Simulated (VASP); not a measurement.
# MnF2 with PBE + U: from relaxation to properties, part 2 of 13

Aim: relax MnF2 with PBE + U, compute its properties on that cell and hold them against experiment. The start is a cell from a database of measured crystal structures.

VASP 6.6.1, plane waves and PAW; the level of theory is named at each step.

So far, gap on the k-mesh (eV): step 2 (magnetic order: ferromagnetic) 2.75.

### Step 3. Magnetic order: antiferromagnetic within the cell

This step: PBE, DFT+U (Mn d 5 eV), spin-polarised from an antiferromagnetic start; plane waves and PAW (Mn_pv, F) (VASP 6.6.1).

Next, a pattern with opposite moments.

Contents of INCAR:

```
SYSTEM = MnF2
PREC = Accurate
ENCUT = 520
EDIFF = 1E-06
NELM = 100
ISMEAR = 0
SIGMA = 0.05
LREAL = .FALSE.
ALGO = Normal
GGA = PE
NBANDS = 36
ISPIN = 2
MAGMOM = 4 -4 0 0 0 0
LDAU = .TRUE.
LDAUTYPE = 2
LDAUL = 2 -1
LDAUU = 5 0
LDAUJ = 0 0
LDAUPRINT = 1
LASPH = .TRUE.
LMAXMIX = 4
LORBIT = 11
LWAVE = .FALSE.
LCHARG = .FALSE.
KPAR = 8
ISIF = 2
```

Contents of POSCAR:

```
MnF2
1.0
    4.8738000000      0.0000000000      0.0000000000
    0.0000000000      4.8738000000      0.0000000000
    0.0000000000      0.0000000000      3.3107000000
Mn F
2 4
Direct
    0.0000000000      0.0000000000      0.0000000000
    0.5000000000      0.5000000000      0.5000000000
    0.3053000000      0.3053000000      0.0000000000
    0.1947000000      0.8053000000      0.5000000000
    0.6947000000      0.6947000000      0.0000000000
    0.8053000000      0.1947000000      0.5000000000
```

Contents of KPOINTS:

```
Automatic mesh
0
Gamma
5 5 7
0 0 0
```

The projector-augmented-wave data sets are Mn_pv and F (PBE family, release 64).

The run is started by

```
$ mpirun -np 8 vasp_std
```

What it wrote:

```text
[banner, memory and clock lines left out]
running    8 mpi-ranks, on    1 nodes
 distrk:  each k-point on    1 cores,    8 groups
 distr:  one band on    1 cores,    1 groups

 POSCAR found type information on POSCAR MnF
 POSCAR found :  2 types and       6 ions
 [... a notice as in an earlier step ...]

 LDA part: xc-table for (Slater+PW92), standard interpolation
 POSCAR, INCAR and KPOINTS ok, starting setup
 FFT: planning ... GRIDC
 FFT: planning ... GRID_SOFT
 FFT: planning ... GRID
 WAVECAR not read
 entering main loop
       N       E                     dE             d eps       ncg     rms          rms(c)
DAV:   1     0.711571856220E+03    0.71157E+03   -0.30808E+04  3504   0.170E+03
DAV:   2     0.336039337946E+02   -0.67797E+03   -0.64239E+03  3700   0.500E+02
DAV:   3    -0.347895233585E+02   -0.68393E+02   -0.67679E+02  3760   0.172E+02
DAV:   4    -0.361763161367E+02   -0.13868E+01   -0.13838E+01  3788   0.263E+01
DAV:   5    -0.361931341540E+02   -0.16818E-01   -0.16817E-01  3688   0.313E+00    0.226E+01
DAV:   6    -0.359341930991E+02    0.25894E+00   -0.23894E+01  3948   0.369E+01    0.170E+01
DAV:   7    -0.371544561796E+02   -0.12203E+01   -0.23960E+00  3760   0.176E+01    0.101E+01
DAV:   8    -0.366274005737E+02    0.52706E+00   -0.56468E-01  4232   0.905E+00    0.759E+00
DAV:   9    -0.375083823967E+02   -0.88098E+00   -0.13220E-01  3764   0.505E+00    0.738E-01
DAV:  10    -0.375173010247E+02   -0.89186E-02   -0.39353E-02  3916   0.135E+00    0.304E-01
DAV:  11    -0.375180876645E+02   -0.78664E-03   -0.21117E-03  3636   0.425E-01    0.169E-01
DAV:  12    -0.375182161500E+02   -0.12849E-03   -0.11316E-03  3700   0.326E-01    0.105E-01
DAV:  13    -0.375182995807E+02   -0.83431E-04   -0.17972E-04  3656   0.933E-02    0.418E-02
DAV:  14    -0.375182955893E+02    0.39914E-05   -0.35457E-05  3680   0.496E-02    0.325E-02
DAV:  15    -0.375182987714E+02   -0.31821E-05   -0.67475E-06  3532   0.175E-02    0.933E-03
DAV:  16    -0.375182993595E+02   -0.58808E-06   -0.19073E-06  3040   0.121E-02
   1 F= -.37518299E+02 E0= -.37518299E+02  d E =-.102657E-15  mag=     0.0000
```

Elapsed: 9.8 s, on 8 MPI ranks of AMD EPYC 9R45, shared host; peak memory 2.2 GiB; 75 s of CPU time.

From OUTCAR (step 3):

```text
 Found     24 irreducible k-points:

   k-points           NKPTS =     24   k-points in BZ     NKDIM =     24   number of bands    NBANDS=     36

   NELECT =      54.0000    total number of electrons

atom =   1  type =  1  l = 2

 onsite density matrix

spin component  1

  0.9730  0.0000 -0.0189  0.0000 -0.0000
  0.0000  0.9676  0.0000 -0.0166  0.0000
 -0.0189  0.0000  0.9622  0.0000 -0.0000
  0.0000 -0.0166  0.0000  0.9676  0.0000
 -0.0000  0.0000 -0.0000  0.0000  0.9509

spin component  2

  0.0422  0.0000 -0.0236  0.0000 -0.0000
  0.0000  0.0346  0.0000 -0.0203  0.0000
 -0.0236  0.0000  0.0294  0.0000 -0.0000
  0.0000 -0.0203  0.0000  0.0346  0.0000
 -0.0000  0.0000 -0.0000  0.0000  0.0124

 occupancies and eigenvectors

  o =  0.0114  v =  0.0000  0.0000  0.0000  0.0000  0.0000 -0.6078 -0.0000 -0.7941  0.0000 -0.0000      0.0000  0.0000  0.0000  0.0000  0.0000  0.0000  0.0000  0.0000  0.0000  0.0000
  o =  0.0124  v =  0.0000  0.0000  0.0000  0.0000  0.0000 -0.0000  0.0000 -0.0000  0.0000  1.0000      0.0000  0.0000  0.0000  0.0000  0.0000  0.0000  0.0000  0.0000  0.0000  0.0000
  o =  0.0143  v =  0.0000  0.0000  0.0000  0.0000  0.0000  0.0000 -0.7071  0.0000 -0.7071 -0.0000      0.0000  0.0000  0.0000  0.0000  0.0000  0.0000  0.0000  0.0000  0.0000  0.0000
  o =  0.0549  v =  0.0000  0.0000  0.0000  0.0000  0.0000  0.0000  0.7071  0.0000 -0.7071  0.0000      0.0000  0.0000  0.0000  0.0000  0.0000  0.0000  0.0000  0.0000  0.0000  0.0000
  o =  0.0603  v =  0.0000  0.0000  0.0000  0.0000  0.0000 -0.7941 -0.0000  0.6078  0.0000 -0.0000      0.0000  0.0000  0.0000  0.0000  0.0000  0.0000  0.0000  0.0000  0.0000  0.0000
  o =  0.9479  v = -0.6026  0.0000 -0.7981  0.0000 -0.0000  0.0000  0.0000  0.0000  0.0000  0.0000      0.0000  0.0000  0.0000  0.0000  0.0000  0.0000  0.0000  0.0000  0.0000  0.0000
  o =  0.9509  v =  0.0000  0.0000 -0.0000  0.0000  1.0000  0.0000  0.0000  0.0000  0.0000  0.0000      0.0000  0.0000  0.0000  0.0000  0.0000  0.0000  0.0000  0.0000  0.0000  0.0000
  o =  0.9510  v =  0.0000 -0.7071  0.0000 -0.7071  0.0000  0.0000  0.0000  0.0000  0.0000  0.0000      0.0000  0.0000  0.0000  0.0000  0.0000  0.0000  0.0000  0.0000  0.0000  0.0000
  o =  0.9842  v =  0.0000  0.7071  0.0000 -0.7071 -0.0000  0.0000  0.0000  0.0000  0.0000  0.0000      0.0000  0.0000  0.0000  0.0000  0.0000  0.0000  0.0000  0.0000  0.0000  0.0000
  o =  0.9873  v = -0.7981  0.0000  0.6026  0.0000  0.0000  0.0000  0.0000  0.0000  0.0000  0.0000      0.0000  0.0000  0.0000  0.0000  0.0000  0.0000  0.0000  0.0000  0.0000  0.0000

atom =   2  type =  1  l = 2

 onsite density matrix

spin component  1

  0.0422  0.0000  0.0236  0.0000  0.0000
  0.0000  0.0346  0.0000  0.0203  0.0000
  0.0236  0.0000  0.0294  0.0000  0.0000
  0.0000  0.0203  0.0000  0.0346  0.0000
  0.0000  0.0000  0.0000  0.0000  0.0124

spin component  2

  0.9730  0.0000  0.0189  0.0000 -0.0000
  0.0000  0.9676  0.0000  0.0166  0.0000
  0.0189  0.0000  0.9622  0.0000 -0.0000
  0.0000  0.0166  0.0000  0.9676  0.0000
 -0.0000  0.0000 -0.0000  0.0000  0.9509

 occupancies and eigenvectors

  o =  0.0114  v = -0.6078  0.0000  0.7941  0.0000 -0.0000  0.0000  0.0000  0.0000  0.0000  0.0000      0.0000  0.0000  0.0000  0.0000  0.0000  0.0000  0.0000  0.0000  0.0000  0.0000
  o =  0.0124  v = -0.0000 -0.0000  0.0000  0.0000  1.0000  0.0000  0.0000  0.0000  0.0000  0.0000      0.0000  0.0000  0.0000  0.0000  0.0000  0.0000  0.0000  0.0000  0.0000  0.0000
  o =  0.0143  v =  0.0000  0.7071  0.0000 -0.7071  0.0000  0.0000  0.0000  0.0000  0.0000  0.0000      0.0000  0.0000  0.0000  0.0000  0.0000  0.0000  0.0000  0.0000  0.0000  0.0000
  o =  0.0549  v =  0.0000 -0.7071  0.0000 -0.7071 -0.0000  0.0000  0.0000  0.0000  0.0000  0.0000      0.0000  0.0000  0.0000  0.0000  0.0000  0.0000  0.0000  0.0000  0.0000  0.0000
  o =  0.0603  v = -0.7941  0.0000 -0.6078  0.0000 -0.0000  0.0000  0.0000  0.0000  0.0000  0.0000      0.0000  0.0000  0.0000  0.0000  0.0000  0.0000  0.0000  0.0000  0.0000  0.0000
  o =  0.9479  v =  0.0000  0.0000  0.0000  0.0000  0.0000 -0.6026  0.0000  0.7981  0.0000 -0.0000      0.0000  0.0000  0.0000  0.0000  0.0000  0.0000  0.0000  0.0000  0.0000  0.0000
  o =  0.9509  v =  0.0000  0.0000  0.0000  0.0000  0.0000  0.0000  0.0000 -0.0000 -0.0000 -1.0000      0.0000  0.0000  0.0000  0.0000  0.0000  0.0000  0.0000  0.0000  0.0000  0.0000
  o =  0.9510  v =  0.0000  0.0000  0.0000  0.0000  0.0000  0.0000 -0.7071 -0.0000  0.7071 -0.0000      0.0000  0.0000  0.0000  0.0000  0.0000  0.0000  0.0000  0.0000  0.0000  0.0000
  o =  0.9842  v =  0.0000  0.0000  0.0000  0.0000  0.0000  0.0000  0.7071  0.0000  0.7071  0.0000      0.0000  0.0000  0.0000  0.0000  0.0000  0.0000  0.0000  0.0000  0.0000  0.0000
  o =  0.9873  v =  0.0000  0.0000  0.0000  0.0000  0.0000 -0.7981  0.0000 -0.6026  0.0000  0.0000      0.0000  0.0000  0.0000  0.0000  0.0000  0.0000  0.0000  0.0000  0.0000  0.0000

 E-fermi :   1.4272

 spin component 1
 k-point     1 :       0.0000    0.0000    0.0000
  band No.  band energies     occupation
    ...
     23      -0.8645      1.00000
     24      -0.6771      1.00000
     25      -0.3730      1.00000
     26       0.6636      1.00000
     27       1.1207      1.00000
     28       5.0139      0.00000
     29       7.3740      0.00000
     30       7.9986      0.00000
     31       8.0872      0.00000
     32       8.7748      0.00000
    ...

 k-point     2 :       0.2000    0.0000    0.0000
  band No.  band energies     occupation
    ...
     23      -0.8228      1.00000
     24      -0.6516      1.00000
     25      -0.3286      1.00000
     26       0.7866      1.00000
     27       1.1327      1.00000
     28       5.4680      0.00000
     29       7.3964      0.00000
     30       7.9931      0.00000
     31       8.0748      0.00000
     32       8.7137      0.00000
    ...

 k-point     3 :       0.4000    0.0000    0.0000
  band No.  band energies     occupation
    ...
     23      -0.7811      1.00000
     24      -0.6191      1.00000
     25      -0.2831      1.00000
     26       0.9595      1.00000
     27       1.1523      1.00000
     28       6.5612      0.00000
     29       7.3960      0.00000
     30       7.9806      0.00000
     31       8.0547      0.00000
     32       8.1301      0.00000
    ...

 k-point     4 :       0.2000    0.2000    0.0000
  band No.  band energies     occupation
    ...
     23      -0.8165      1.00000
     24      -0.6124      1.00000
     25      -0.2690      1.00000
     26       0.9020      1.00000
     27       1.1177      1.00000
     28       5.8949      0.00000
     29       7.3903      0.00000
     30       7.9973      0.00000
     31       8.0836      0.00000
     32       8.4977      0.00000
    ...

  Total        2.2646993      2.2646993      2.5321378      0.0000000      0.0000000      0.0000000
  in kB       46.1387567     46.1387567     51.5872871      0.0000000      0.0000000      0.0000000
  external PRESSURE =      47.9549335 kB  Pullay stress =       0.0000000 kB

 POSITION                                       TOTAL-FORCE (eV/Angst)
 -----------------------------------------------------------------------------------
      0.00000      0.00000      0.00000        -0.000000     -0.000000     -0.000000
      2.43690      2.43690      1.65535        -0.000000     -0.000000     -0.000000
      1.48797      1.48797      0.00000        -0.049990     -0.049990     -0.000000
      0.94893      3.92487      1.65535         0.049990     -0.049990     -0.000000
      3.38583      3.38583      0.00000         0.049990      0.049990      0.000000
      3.92487      0.94893      1.65535        -0.049990      0.049990     -0.000000
 -----------------------------------------------------------------------------------
    total drift:                                0.000000      0.000000      0.000000

  FREE ENERGIE OF THE ION-ELECTRON SYSTEM (eV)
  ---------------------------------------------------
  free  energy   TOTEN  =       -37.5182993595 eV

  energy  without entropy=      -37.5182993595  energy(sigma->0) =      -37.51829936

 total charge
# of ion       s       p       d       tot
------------------------------------------
    1        0.163   6.147   4.956  11.266
    2        0.163   6.147   4.956  11.266
    3        1.734   4.381   0.000   6.115
    4        1.734   4.381   0.000   6.115
    5        1.734   4.381   0.000   6.115
    6        1.734   4.381   0.000   6.115
--------------------------------------------------
tot          7.261  29.818   9.912  46.992

 magnetization (x)
# of ion       s       p       d       tot
------------------------------------------
    1        0.019   0.018   4.658   4.695
    2       -0.019  -0.018  -4.658  -4.695
    3       -0.002  -0.014   0.000  -0.016
    4        0.002   0.014   0.000   0.016
    5       -0.002  -0.014   0.000  -0.016
    6        0.002   0.014   0.000   0.016
--------------------------------------------------
tot          0.000   0.000   0.000   0.000

[... 8 parts as in an earlier step ...]

[... 7 further parts left out ...]
```

At this level the cell is under a pressure of 4.8 GPa, so at these settings it is away from equilibrium.

Numbers from this step:

| Item | Value |
| --- | --- |
| bands | 36 |
| free energy (TOTEN) | -37.52 eV |
| Fermi energy | 1.427 eV |
| pressure | 4.795 GPa |
| valence top at k | 0.2, 0.2, 0 |
| gap on the k-mesh | 3.861 eV |
| least direct gap on the k-mesh | 3.893 eV |

Spin moment in the PAW sphere by atom:

```csv
atom,spin moment in the PAW sphere (μB)
Mn1,4.70
Mn2,-4.70
F3,-0.02
F4,0.02
F5,-0.02
F6,0.02
```

The energy lies -5.0 meV an atom from the first pattern. The run ends antiferromagnetic with a largest moment of 4.70 μB, and the mesh shows a gap of 3.86 eV.

(Part 2 of 13 ends here.)

[Lines on the potential files, build, host, timing and source positions are cut from VASP's logs without a mark.]

[Logs are printed without paths, hosts, clocks, repeated set-up lines and the standing remarks that a program may print on its own settings, such as how far it seeks lower states.]

[Hosts, paths, dates, database ids (printed as entryN), source tags and the programs' standing remarks are cut or masked in the printed files.]

[A measured line is paired with the nearest computed mode of its activity, which favours agreement.]

[In band tables of VASP the shares of atoms and orbitals are scaled to a sum of 1 inside the atoms' spheres.]
